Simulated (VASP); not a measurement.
Method: r2SCAN meta-GGA, VASP's PBE PAW potentials (set 64) (plane waves; VASP). Each cell was relaxed at this level, without spin-orbit coupling.

**Question.** Which of these comes out without a gap?
A) SnS2, P-3m1 (164)
B) BaF2, Fm-3m (225)
C) AlP, F-43m (216)
D) TaC, Fm-3m (225)

**Answer.** D, TaC, Fm-3m (225). The others have gaps of 7.27 eV (BaF2, Fm-3m (225)), 1.92 eV (AlP, F-43m (216)), 1.92 eV (SnS2, P-3m1 (164)).
